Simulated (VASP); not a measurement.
Energy against volume of Cu$_{3}$Au (L1_2). Level of theory: PBEsol GGA, VASP's PBE PAW potentials (set 64) (plane waves; VASP). Numerical set-up: 520 eV cut-off, 8×8×8 Γ-centred mesh, first-order Methfessel-Paxton smearing of 0.10 eV, potentials Cu Au.

| V (Å³/atom) | E (eV/atom) |
|---|---|
| 12.076 | -4.23007 |
| 12.461 | -4.25133 |
| 12.847 | -4.25820 |
| 13.232 | -4.25297 |

Fit these four points and predict the energy of the run at 13.618 Å³/atom.

A cubic in V^(−2/3), the third-order Birch-Murnaghan form, passes through the four points with V0 = 12.86 Å³/atom and B0 = 166 GPa, and gives -4.2376 eV/atom there. The run gave -4.2376 eV/atom, -0.1 meV/atom from the fit; all five points give B0 = 166 GPa.

The compound is Cu3Au in the L1_2 structure. It was relaxed first.
